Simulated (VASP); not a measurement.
These are HSE06 screened hybrid, VASP's PBE PAW potentials (set 64) (plane waves; VASP 6.6.1) values and carry that method's errors.

VASP input:

### POSCAR
```
C31OSi31
1
    8.7583314357     0.0000000000     0.0000000000
    0.0000000000     8.7583314357     0.0000000000
    0.0000000000     0.0000000000     8.7583314357
Si C O
31 31 1
Direct
  0.4996621032   0.0003860965   0.0001373803
  0.7473849569   0.2491877849   0.0008702567
  0.7474433135   0.0011958488   0.2489280040
  0.9995335235   0.9996951065   0.9994682155
  0.2506548671   0.2492830149   0.0002858910
  0.4994167786   0.4969166253   0.0010178599
  0.7502170294   0.7498130056   0.9999533938
  0.2507540926   0.0004490798   0.2491048087
  0.7537590177   0.5035354284   0.2492332466
  0.4995396016   0.0012819925   0.4966937589
  0.7538018809   0.2494498244   0.5033420746
  0.7502015127   0.0001139062   0.7496655718
  0.0001730162   0.4999718327   0.9999779687
  0.2500567548   0.7492555335   0.9995785772
  0.0010509580   0.2499214428   0.2496740018
  0.2514840040   0.4971132099   0.2490245915
  0.5001453408   0.7508451683   0.2496688908
  0.0002216828   0.0002170545   0.4997421676
  0.2515476826   0.2493549593   0.4966844453
  0.4996855391   0.5035713373   0.5033429812
  0.7501325758   0.7510245889   0.4995639642
  0.2500451925   0.9998487074   0.7489863095
  0.5000806466   0.2499387748   0.7505889290
  0.7500494899   0.4998760953   0.7507655012
  0.9998801766   0.7495145118   0.2492001398
  0.0012461215   0.4998584375   0.4996099075
  0.2503832217   0.7499053931   0.4998131078
  0.9998568696   0.2494253869   0.7492559446
  0.2503457414   0.4999721937   0.7496917055
  0.4996553296   0.7495493187   0.7493231191
  0.0002634846   0.7499931343   0.7497863030
  0.6358933940   0.1126491416   0.1123442208
  0.8721973055   0.3744241170   0.1276962094
  0.8722365029   0.1279339859   0.3742130974
  0.1243256123   0.1242491919   0.1241084182
  0.3630038377   0.3852488509   0.1126092054
  0.6246316256   0.6218822540   0.1277272727
  0.8752651892   0.8739470880   0.1249360826
  0.3632314868   0.1128998390   0.3849188143
  0.8746588113   0.6243644319   0.3756814666
  0.6247080934   0.1279350379   0.6217615505
  0.8746469831   0.3759270707   0.6241701119
  0.8752713397   0.1251566168   0.8736785149
  0.1243029645   0.6249561432   0.1249496283
  0.3745887547   0.8742115700   0.1240646010
  0.1252297199   0.3753218690   0.3749734794
  0.3781679986   0.6220350917   0.3742713715
  0.6256304965   0.8750073822   0.3749570238
  0.1243704260   0.1253060373   0.6246032120
  0.3781769185   0.3744960331   0.6217514316
  0.6261679150   0.6244440828   0.6241582292
  0.8749565640   0.8752245011   0.6243924891
  0.3745627448   0.1243209837   0.8739520599
  0.6255156640   0.3752551055   0.8746929536
  0.8749241036   0.6246113344   0.8749435534
  0.1234834197   0.8731803429   0.3742011920
  0.1254164252   0.6246692280   0.6244882916
  0.3755290541   0.8740914088   0.6246343050
  0.1234322341   0.3743739791   0.8729991414
  0.3754330692   0.6248980388   0.8737751704
  0.6246738012   0.8731124989   0.8729449757
  0.1250355244   0.8746780710   0.8743747230
  0.6445405145   0.3942898785   0.3941181866
```

**INCAR**
```
SYSTEM  =  C31OSi31
PREC  =  Normal; ENCUT  =  400; LREAL  =  Auto
LASPH  =  .True.; ISYM  =  0
EDIFF  =  1E-5; NELM  =  50; NELMIN  =  4
ALGO  =  Normal
ISMEAR  =  0; SIGMA  =  0.05
GGA  =  PE; LHFCALC  =  .True.; AEXX  =  0.25
HFSCREEN  =  0.2; PRECFOCK  =  Fast
ISPIN  =  2; MAGMOM  =  63*0.0317; NUPDOWN  =  2
ISIF  =  0
LWAVE  =  .False.; LCHARG  =  .False.; LORBIT  =  10
```

**KPOINTS**
```
Automatic mesh
0
Gamma
1 1 1
0 0 0
```

POTCAR, in this order: Si C O (PBE.64 set). Program: vasp_gam. Read from the step before: WAVECAR.

The supercell is sampled at Γ alone, which is coarse: total energies, pressure and levels can be off, energies of defects by several tenths of an eV.

**Question.** Estimate the energy per atom (σ→0).

**Answer.** 
The energy per atom (σ→0) is -8.635 eV/atom. The cell moment is no result here: NUPDOWN holds it at 2 μB.

File OSZICAR:
```
...
DAV:   4    -0.543978529058E+03    0.56168E-02   -0.98111E-03   728   0.215E-01    0.363E+00
DAV:   5    -0.543976728310E+03    0.18007E-02   -0.11445E-03   720   0.799E-02    0.208E+00
DAV:   6    -0.543976068928E+03    0.65938E-03   -0.52290E-04   720   0.619E-02    0.118E+00
DAV:   7    -0.543975887902E+03    0.18103E-03   -0.19407E-04   704   0.317E-02    0.675E-01
DAV:   8    -0.543975820226E+03    0.67675E-04   -0.21864E-05   472   0.161E-02    0.391E-01
DAV:   9    -0.543975801957E+03    0.18269E-04   -0.35180E-05   600   0.146E-02    0.217E-01
DAV:  10    -0.543975797953E+03    0.40042E-05   -0.35627E-06   408   0.519E-03
   1 F= -.54397580E+03 E0= -.54397580E+03  d E =-.112980E-12  mag=     2.0000
```

The cell is a supercell with a defect, built from SiC (zinc blende): O_C-vac_Si. The cell's shape comes from a PBE relaxation.
